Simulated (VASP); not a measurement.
# AlOs (F-43m) in VASP: a series of runs

Runs on AlOs. Level: r2SCAN. Tasks: single point, relaxation of cell and atoms.

All numbers are computed with VASP 6.6.1; they aren't measurements. Logs are shortened: lines on timing, memory, paths and dates and some standing lists are left out, and cuts for length are marked.

### Step 1. The cell of the first run

It takes space group F-43m (No. 216, cubic). Conventional cell: a = 5.584 Å, b = 5.584 Å, c = 5.584 Å, α = 90.00°, β = 90.00°, γ = 90.00°. Within 3.2 Å of Al (site symmetry -43m) lie 4 Os at 2.42 Å. Within 3.2 Å of Os (site symmetry -43m) lie 4 Al at 2.42 Å.

### Step 2. Single point, r2SCAN

File POSCAR:

```
AlOs
1.0
    0.0000000000      2.7918184168      2.7918184168
    2.7918184168      0.0000000000      2.7918184168
    2.7918184168      2.7918184168      0.0000000000
Al Os
1 1
Direct
    0.0000000000      0.0000000000      0.0000000000
    0.2500000000      0.2500000000      0.2500000000
```

File INCAR.step1:

```
PREC = Accurate
ENCUT = 660
ISMEAR = -1
SIGMA = 0.1
LREAL = F
LASPH = T
NELM = 120
NBANDS = 12
GGA = PE
ALGO = Normal
EDIFF = 1E-5
LWAVE = T
LCHARG = F
GGA_COMPAT = F
```

File INCAR.step2:

```
PREC = Accurate
ENCUT = 660
EDIFF = 1E-6
ISMEAR = -1
SIGMA = 0.1
LREAL = F
LASPH = T
NELM = 120
ALGO = Normal
ISIF = 2
LWAVE = F
LCHARG = T
METAGGA = R2SCAN
LMIXTAU = T
LELF = T
LVHAR = T
NBANDS = 12
ISTART = 1
GGA_COMPAT = F
```

File KPOINTS:

```
regular mesh
0
Gamma
  7 7 7
```

Potentials or basis: VASP PAW PBE potentials, release 64 (Al, Os).

The run is started by

```sh
$ cat potpaw_PBE.64/Al/POTCAR potpaw_PBE.64/Os/POTCAR > POTCAR
$ cp INCAR.step1 INCAR
$ mpirun -np 1 vasp_std > vasp.out
$ cp INCAR.step2 INCAR
$ mpirun -np 1 vasp_std > vasp.out
```

OUTCAR:

```text
PREC = Accurate
   ENCUT = 660
   EDIFF = 1E-6
   ISMEAR = -1
   LREAL = F
   LASPH = T
   NELM = 120
   ISIF = 2
   METAGGA = R2SCAN
   ISTART = 1

 ion  position               nearest neighbor table
   1  0.000  0.000  0.000-   2 2.42   2 2.42   2 2.42   2 2.42
   2  0.250  0.250  0.250-   1 2.42   1 2.42   1 2.42   1 2.42

  LATTYP: Found a face centered cubic cell.
 ALAT       =     5.5836368336

  Lattice vectors:

 A1 = (   0.0000000000,   2.7918184168,   2.7918184168)
 A2 = (   2.7918184168,   0.0000000000,   2.7918184168)
 A3 = (   2.7918184168,   2.7918184168,   0.0000000000)

Analysis of symmetry for initial positions (statically):
=====================================================================
 Subroutine PRICEL returns:
 Original cell was already a primitive cell.

 Routine SETGRP: Setting up the symmetry group for a
 face centered cubic supercell.

 Subroutine GETGRP returns: Found 24 space group operations
 (whereof 24 operations were pure point group operations)
 out of a pool of 48 trial point group operations.

The static configuration has the point symmetry T_d .

Analysis of symmetry for dynamics (positions and initial velocities):
=====================================================================
 Subroutine PRICEL returns:
 Original cell was already a primitive cell.

 Routine SETGRP: Setting up the symmetry group for a
 face centered cubic supercell.

 Subroutine GETGRP returns: Found 24 space group operations
 (whereof 24 operations were pure point group operations)
 out of a pool of 48 trial point group operations.

The dynamic configuration has the point symmetry T_d .

 Subroutine INISYM returns: Found 24 space group operations
 (whereof 24 operations are pure point group operations),
 and found     1 'primitive' translations

----------------------------------------------------------------------------------------

                                     Primitive cell

  volume of cell :      43.5203

  direct lattice vectors                    reciprocal lattice vectors
     0.000000000  2.791818417  2.791818417    -0.179094742  0.179094742  0.179094742
     2.791818417  0.000000000  2.791818417     0.179094742 -0.179094742  0.179094742
     2.791818417  2.791818417  0.000000000     0.179094742  0.179094742 -0.179094742

  length of vectors
     3.948227469  3.948227469  3.948227469     0.310201193  0.310201193  0.310201193

  position of ions in fractional coordinates (direct lattice)
     0.000000000  0.000000000  0.000000000
     0.250000000  0.250000000  0.250000000

  ion indices of the primitive-cell ions
   primitive index   ion index
                 1           1
                 2           2

----------------------------------------------------------------------------------------

 KPOINTS: regular mesh

Automatic generation of k-mesh.
 Grid dimensions read from file:
 generate k-points for:    7    7    7

 Generating k-lattice:

  Cartesian coordinates                     Fractional coordinates (reciprocal lattice)
    -0.025584963  0.025584963  0.025584963     0.142857143  0.000000000  0.000000000
     0.025584963 -0.025584963  0.025584963     0.000000000  0.142857143  0.000000000
     0.025584963  0.025584963 -0.025584963     0.000000000  0.000000000  0.142857143

  Length of vectors
     0.044314456  0.044314456  0.044314456

  Shift w.r.t. Gamma in fractional coordinates (k-lattice)
     0.000000000  0.000000000  0.000000000

 Subroutine IBZKPT returns following result:
 ===========================================

 Found     20 irreducible k-points:

 Following reciprocal coordinates:
            Coordinates               Weight
  0.000000  0.000000  0.000000      1.000000
  0.142857  0.000000  0.000000      8.000000
  0.285714  0.000000  0.000000      8.000000
  0.428571  0.000000  0.000000      8.000000
  0.142857  0.142857  0.000000      6.000000
  0.285714  0.142857  0.000000     24.000000
[... 12 lines left out ...]
 -0.428571  0.428571  0.142857     24.000000
 -0.285714  0.428571  0.142857     24.000000
   k-points           NKPTS =     20   k-points in BZ     NKDIM =     20   number of bands    NBANDS=     12
   number of dos      NEDOS =    301   number of ions     NIONS =      2
   total plane-waves  NPLWV =  46656
   dimension x,y,z NGX =    36 NGY =   36 NGZ =   36
   dimension x,y,z NGXF=    72 NGYF=   72 NGZF=   72
   ions per type =               1   1
   NGX,Y,Z   is equivalent  to a cutoff of  15.16, 15.16, 15.16 a.u.
   NGXF,Y,Z  is equivalent  to a cutoff of  30.32, 30.32, 30.32 a.u.
 SYSTEM =  unknown system
   PREC   = accura    normal or accurate (medium, high low for compatibility)
   ISTART =      1    job   : 0-new  1-cont  2-samecut
   ICHARG =      0    charge: 1-file 2-atom 10-const
   ISPIN  =      1    spin polarized calculation?
   LNONCOLLINEAR =      F non collinear calculations
   LSORBIT =      F    spin-orbit coupling
   LASPH  =      T    aspherical Exc in radial PAW
   ENCUT  =  660.0 eV  48.51 Ry    6.96 a.u.   8.27  8.27  8.27*2*pi/ulx,y,z
   NELM   =    120;   NELMIN=  2; NELMDL=  0     # of ELM steps
   EDIFF  = 0.1E-05   stopping-criterion for ELM
   LREAL  =      F    real-space projection
   EDIFFG = 0.1E-04   stopping-criterion for IOM
   NSW    =      0    number of steps for IOM
   IBRION =     -1    ionic relax: 0-MD 1-quasi-New 2-CG
   NFREE  =      0    steps in history (QN), initial steepest desc. (CG)
   ISIF   =      2    stress and relaxation
   ISYM   =      2    0-nonsym 1-usesym 2-fastsym
   POTIM  = 0.5000    time-step for ionic-motion
   TEBEG  =    0.0;   TEEND  =   0.0 temperature during run
   PSTRESS=    0.0 pullay stress
   NELECT =      11.0000    total number of electrons
   NUPDOWN=      -1.0000    fix difference up-down
   EMIN   =  10.00;   EMAX   =-10.00  energy-range for DOS
   EFERMI =   0.00;   METHOD = LEGACY
   ISMEAR =    -1;   SIGMA  =   0.10  broadening in eV -4-tet -1-fermi 0-gaus
   EFERMI_NEDOS =   21; number of points for ismear=-14 and -15
   IALGO  =     38    algorithm
   IMIX   =      4    mixing-type and parameters
     AMIX     =   0.40;   BMIX     =  1.00
     AMIX_MAG =   1.60;   BMIX_MAG =  1.00
  volume/ion in A,a.u.               =      21.76       146.84
  Fermi-wavevector in a.u.,A,eV,Ry     =   1.035083  1.956023 14.577242  1.071397
  Thomas-Fermi vector in A             =   2.169409
   LORBIT       =      0    0 simple, 1 ext, 2 COOP (PROOUT), +10 PAW based schemes
   METAGGA = R2SCAN    functional components
   LHFCALC =     F    Hartree Fock is set to
   AEXX    =    0.0000 exact exchange contribution
   IVDW    =     0    specifies the selected vdW correction
   LEPSILON=     F    determine dielectric tensor
   LRPA    =     F    only Hartree local field effects (RPA)
 non-spin polarized calculation
  energy-cutoff  :      660.00
  volume of cell :       43.52
 maximum number of plane-waves:      1691
 NGX is ok and might be reduce to    36
   NGX = 17   NGY = 17   NGZ = 17

 number of electron      11.0000000 magnetization

 Free energy of the ion-electron system (eV)
  ---------------------------------------------------
  ext. energy  EPLUGINS =         0.00000000
  ---------------------------------------------------
  free energy    TOTEN  =       -56.51284259 eV

  energy without entropy =      -56.36778469  energy(sigma->0) =      -56.44031364

 E-fermi :   3.1666     XC(G=0): -10.6167

 val. band max:        3.1435477167   @ k =  -0.4286   0.4286   0.1429
 cond. band min:       3.1775453073   @ k =  -0.2857   0.1429   0.0000
 fundamental gap:      0.0339975906
 Fermi energy:         3.1666368164

 k-point     1 :       0.0000    0.0000    0.0000
  band No.  band energies     occupation
      1      -4.3563      2.00000
      2       1.2507      2.00000
      3       1.2507      2.00000
      4       1.2507      2.00000
      5       2.7865      1.95629
      6       2.7865      1.95629
      7      11.9428      0.00000
      8      11.9428      0.00000
      9      11.9428      0.00000
     10      13.2021      0.00000
     11      14.0899      0.00000
     12      14.0899      0.00000

 k-point     2 :       0.1429    0.0000    0.0000
  band No.  band energies     occupation
      1      -4.0318      2.00000
      2       1.1377      2.00000
      3       1.3567      2.00000
      4       1.3567      2.00000
      5       2.7523      1.96876
      6       2.7523      1.96876
      7       9.5898      0.00000
      8      11.6572      0.00000
      9      11.6572      0.00000
     10      13.2312      0.00000
     11      14.1615      0.00000
     12      14.1615      0.00000

 k-point     3 :       0.2857    0.0000    0.0000
  band No.  band energies     occupation
      1      -3.1520      2.00000
      2       0.9454      2.00000
      3       1.5111      2.00000
      4       1.5111      2.00000
      5       2.8365      1.92896
      6       2.8365      1.92896
      7       6.3762      0.00000
      8      10.6638      0.00000
      9      10.6638      0.00000
     10      12.6533      0.00000
     11      14.5129      0.00000
     12      14.5129      0.00000
[... 226 lines left out ...]
 k-point    19 :      -0.4286    0.4286    0.1429
  band No.  band energies     occupation
      1      -1.0706      2.00000
      2       0.3088      2.00000
      3       1.7057      2.00000
      4       2.5584      1.99545
      5       3.0092      1.65694
      6       3.1435      1.11494
      7       4.3419      0.00002
      8       6.1602      0.00000
      9       7.2634      0.00000
     10      12.8886      0.00000
     11      13.9625      0.00000
     12      16.1412      0.00000

 k-point    20 :      -0.2857    0.4286    0.1429
  band No.  band energies     occupation
      1      -0.9079      2.00000
      2       0.7452      2.00000
      3       1.4176      2.00000
      4       2.1136      1.99995
      5       2.7861      1.95646
      6       3.2340      0.67528
      7       4.6759      0.00000
      8       5.6472      0.00000
      9       7.4977      0.00000
     10      13.4352      0.00000
     11      14.8985      0.00000
     12      15.5407      0.00000

------------------------ aborting loop because EDIFF is reached ----------------------------------------

  FORCE on cell =-STRESS in cart. coord.  units (eV):
  Direction    XX          YY          ZZ          XY          YZ          ZX
  --------------------------------------------------------------------------------------
  -------------------------------------------------------------------------------------
  Total        0.0292288      0.0292288      0.0292288      0.0000000      0.0000000      0.0000000
  in kB        1.0760452      1.0760452      1.0760452      0.0000000      0.0000000      0.0000000
  external PRESSURE =       1.0760452 kB  Pullay stress =       0.0000000 kB

 VOLUME and BASIS-vectors are now :
 -----------------------------------------------------------------------------
  energy-cutoff  :      660.00
  volume of cell :       43.52
      direct lattice vectors                 reciprocal lattice vectors
     0.000000000  2.791818417  2.791818417    -0.179094742  0.179094742  0.179094742
     2.791818417  0.000000000  2.791818417     0.179094742 -0.179094742  0.179094742
     2.791818417  2.791818417  0.000000000     0.179094742  0.179094742 -0.179094742

 POSITION                                       TOTAL-FORCE (eV/Angst)
 -----------------------------------------------------------------------------------
      0.00000      0.00000      0.00000        -0.000000     -0.000000      0.000000
      1.39591      1.39591      1.39591         0.000000      0.000000     -0.000000
 -----------------------------------------------------------------------------------
    total drift:                                0.000000      0.000000      0.000000

  FREE ENERGIE OF THE ION-ELECTRON SYSTEM (eV)
  ---------------------------------------------------
  free  energy   TOTEN  =       -56.5128425906 eV

  energy  without entropy=      -56.3677846891  energy(sigma->0) =      -56.44031364
```

Run time: 54 s. Hardware: 1 thread of Intel Xeon Platinum 8259CL at 2.50GHz (Skylake/Cascade Lake), shared host; peak memory 0.22 GiB.

Results:

| Quantity | Value |
| --- | --- |
| Free energy | -56.5128 eV |
| Pressure | 0.1 GPa |
| Band gap on the k mesh | zero (an odd number of electrons rules out a gap without spin polarisation) |

Levels at points of the mesh, in eV from the Fermi level:
```csv
k point,band 2,band 3,band 4,band 5,band 6,band 7,band 8,band 9,band 10,band 11
"(0.00, 0.00, 0.00)",-1.92,-1.92,-1.92,-0.38,-0.38,8.78,8.78,8.78,10.04,10.92
```

Caveat: the PAW data sets were made with another functional, which shifts forces and pressure a little; spin-orbit coupling is left out, which moves the levels of the heavy elements.

(Continued in part 2 of 2.)
